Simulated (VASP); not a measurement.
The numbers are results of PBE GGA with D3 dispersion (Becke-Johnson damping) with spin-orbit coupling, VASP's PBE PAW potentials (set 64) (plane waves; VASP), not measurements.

Input for VASP

**KPOINTS**
```
Automatic mesh
0
G
7 7 7
```

### KPOINTS_OPT
```
k-points along high-symmetry lines
8
Line-mode
Reciprocal
  0.000000   0.000000   0.000000 ! GAMMA
  0.500000   0.000000   0.500000 ! X

  0.500000   0.000000   0.500000 ! X
  0.625000   0.250000   0.625000 ! U

  0.375000   0.375000   0.750000 ! K
  0.000000   0.000000   0.000000 ! GAMMA

  0.000000   0.000000   0.000000 ! GAMMA
  0.500000   0.500000   0.500000 ! L

  0.500000   0.500000   0.500000 ! L
  0.500000   0.250000   0.750000 ! W

  0.500000   0.250000   0.750000 ! W
  0.500000   0.000000   0.500000 ! X
```

### INCAR
```
SYSTEM = Mg2Sn
PREC = Accurate
ENCUT = 400
EDIFF = 1E-6
NELM = 100
ALGO = Normal
LREAL = .FALSE.
LASPH = .TRUE.
ISMEAR = 0
SIGMA = 0.05
GGA = PE
IVDW = 12
LMAXMIX = 4
LWAVE = .FALSE.
LCHARG = .FALSE.
LSORBIT = .TRUE.
MAGMOM = 0 0 0 0 0 0 0 0 0
GGA_COMPAT = .FALSE.
```

**POSCAR**
```
Mg2Sn
3.3514810
  0.0000000000   1.0000000827   1.0000000827
  1.0000000827   0.0000000000   1.0000000827
  1.0000000827   1.0000000827   0.0000000000
Sn Mg
1 2
Cart
  0.0000000000   0.0000000000   0.0000000000
  0.5000000413   0.5000000413   0.5000000413
  1.5000001240   1.5000001240   1.5000001240
```

POTCAR, in this order: Sn_d Mg (PBE.64 set). Program: vasp_ncl.

Output

**OUTCAR**
```
 ion  position               nearest neighbor table
   1  0.000  0.000  0.000-   2 2.90   3 2.90   3 2.90   3 2.90   3 2.90   2 2.90   2 2.90   2 2.90
  LATTYP: Found a face centered cubic cell.
 ALAT       =     6.7029625542
 Subroutine PRICEL returns:
 Original cell was already a primitive cell.
 Subroutine GETGRP returns: Found 48 space group operations
The static configuration has the point symmetry O_h .
The dynamic configuration has the point symmetry O_h .
The overall configuration has the point symmetry O_h .
 Subroutine INISYM returns: Found 48 space group operations
 Subroutine IBZKPT returns following result:
 Found     20 irreducible k-points:

 Following reciprocal coordinates:
            Coordinates               Weight
  0.000000  0.000000  0.000000      1.000000
  0.142857  0.000000  0.000000      8.000000
  0.285714  0.000000  0.000000      8.000000
  0.428571  0.000000  0.000000      8.000000
  0.142857  0.142857  0.000000      6.000000
  0.285714  0.142857  0.000000     24.000000
  0.428571  0.142857  0.000000     24.000000
 -0.428571  0.142857  0.000000     24.000000
 -0.285714  0.142857  0.000000     24.000000
 -0.142857  0.142857  0.000000     12.000000
  0.285714  0.285714  0.000000      6.000000
  0.428571  0.285714  0.000000     24.000000
 -0.428571  0.285714  0.000000     24.000000
 -0.285714  0.285714  0.000000     12.000000
  0.428571  0.428571  0.000000      6.000000
 -0.428571  0.428571  0.000000     12.000000
  0.428571  0.285714  0.142857     24.000000
 -0.428571  0.285714  0.142857     48.000000
 -0.428571  0.428571  0.142857     24.000000
 -0.285714  0.428571  0.142857     24.000000
   k-points           NKPTS =     20   k-points in BZ     NKDIM =     20   number of bands    NBANDS=     26
   number of dos      NEDOS =    301   number of ions     NIONS =      3
   total plane-waves  NPLWV =  32768
   dimension x,y,z NGX =    32 NGY =   32 NGZ =   32
   dimension x,y,z NGXF=    64 NGYF=   64 NGZF=   64
   ions per type =               1   2
   PREC   = accura    normal or accurate (medium, high low for compatibility)
   ISTART =      0    job   : 0-new  1-cont  2-samecut
   ICHARG =      2    charge: 1-file 2-atom 10-const
   ISPIN  =      1    spin polarized calculation?
   LNONCOLLINEAR =      T non collinear calculations
   LSORBIT =      T    spin-orbit coupling
   INIWAV =      1    electr: 0-lowe 1-rand  2-diag
   ENCUT  =  400.0 eV  29.40 Ry    5.42 a.u.   7.73  7.73  7.73*2*pi/ulx,y,z
   NELM   =    100;   NELMIN=  2; NELMDL= -5     # of ELM steps
   EDIFF  = 0.1E-05   stopping-criterion for ELM
   LREAL  =      F    real-space projection
   NLSPLINE    = F    spline interpolate recip. space projectors
   LMAXMIX     =    4 max onsite mixed and CHGCAR
   VOSKOWN=      0    Vosko Wilk Nusair interpolation
   EDIFFG = 0.1E-04   stopping-criterion for IOM
   NSW    =      0    number of steps for IOM
   NBLOCK =      1;   KBLOCK =      1    inner block; outer block
   IBRION =     -1    ionic relax: 0-MD 1-quasi-New 2-CG
   NFREE  =      0    steps in history (QN), initial steepest desc. (CG)
   ISIF   =      2    stress and relaxation
   ISYM   =      2    0-nonsym 1-usesym 2-fastsym
   TEIN   =    0.0    initial temperature
   TEBEG  =    0.0;   TEEND  =   0.0 temperature during run
   SMASS  =  -3.00    Nose mass-parameter (am)
   PSTRESS=    0.0 pullay stress
   NELECT =      18.0000    total number of electrons
   EFERMI =   0.00;   METHOD = LEGACY
   ISMEAR =     0;   SIGMA  =   0.05  broadening in eV -4-tet -1-fermi 0-gaus
   IALGO  =     38    algorithm
   LDIAG  =      T    sub-space diagonalisation (order eigenvalues)
   IMIX   =      4    mixing-type and parameters
     AMIX     =   0.40;   BMIX     =  1.00
     AMIX_MAG =   1.60;   BMIX_MAG =  1.00
...
```

File OSZICAR:
```
       N       E                     dE             d eps       ncg     rms          rms(c)
DAV:   1     0.113647239811E+03    0.11365E+03   -0.72051E+03  1040   0.125E+03
DAV:   2     0.494087242096E+01   -0.10871E+03   -0.10582E+03  1084   0.320E+02
DAV:   3    -0.729427841921E+01   -0.12235E+02   -0.12026E+02  1274   0.116E+02
DAV:   4    -0.773587827633E+01   -0.44160E+00   -0.44105E+00  1238   0.247E+01
DAV:   5    -0.775209177661E+01   -0.16214E-01   -0.16213E-01  1564   0.432E+00    0.347E+00
DAV:   6    -0.751743625567E+01    0.23466E+00   -0.24535E-01  1264   0.224E+00    0.197E+00
DAV:   7    -0.745409973417E+01    0.63337E-01   -0.18495E-01  1222   0.298E+00    0.107E+00
DAV:   8    -0.745510077770E+01   -0.10010E-02   -0.97054E-03  1244   0.103E+00    0.417E-01
DAV:   9    -0.745595260967E+01   -0.85183E-03   -0.35345E-03  1280   0.896E-01    0.875E-02
DAV:  10    -0.745596608853E+01   -0.13479E-04   -0.45607E-04  1272   0.367E-01    0.338E-02
DAV:  11    -0.745601059992E+01   -0.44511E-04   -0.43001E-05  1322   0.552E-02    0.143E-02
DAV:  12    -0.745601598353E+01   -0.53836E-05   -0.31878E-06  1064   0.160E-02    0.758E-03
DAV:  13    -0.745601966684E+01   -0.36833E-05   -0.69528E-06   964   0.163E-02    0.114E-03
DAV:  14    -0.745601973159E+01   -0.64746E-07   -0.86510E-08   716   0.448E-03
   1 F= -.83664330E+01 E0= -.83660242E+01  d E =-.817621E-03  mag=    -0.0000     0.0000     0.0000
       N       E                     dE             ncg
       N       E                     dE             ncg
       N       E                     dE             ncg
```

**OUTCAR**
```
------------------------ aborting loop because EDIFF is reached ----------------------------------------
 Edisp (eV)   -0.91041
  FORCE on cell =-STRESS in cart. coord.  units (eV):
  Direction    XX          YY          ZZ          XY          YZ          ZX
  --------------------------------------------------------------------------------------
  Total       0.01042     0.01042     0.01042     0.00000     0.00000    -0.00000
  in kB       0.22169     0.22169     0.22169     0.00000     0.00000    -0.00000
  external pressure =        0.22 kB  Pullay stress =        0.00 kB
  volume of cell :       75.29
      direct lattice vectors                 reciprocal lattice vectors
     0.000000000  3.351481277  3.351481277    -0.149187765  0.149187765  0.149187765
     3.351481277  0.000000000  3.351481277     0.149187765 -0.149187765  0.149187765
     3.351481277  3.351481277  0.000000000     0.149187765  0.149187765 -0.149187765
  FREE ENERGIE OF THE ION-ELECTRON SYSTEM (eV)
  ---------------------------------------------------
  free  energy   TOTEN  =        -8.3664330377 eV

  energy  without entropy=       -8.3656154166  energy(sigma->0) =       -8.36602423

 Ion:    1  E_soc:     -0.1151402

 Ion:    2  E_soc:     -0.0000954

 Ion:    3  E_soc:     -0.0000954
```
(Selected blocks of OUTCAR.)

The structure comes from a measured Mg2Sn entry (Fm-3m) of the Crystallography Open Database, whose conditions weren't checked. It was relaxed first.
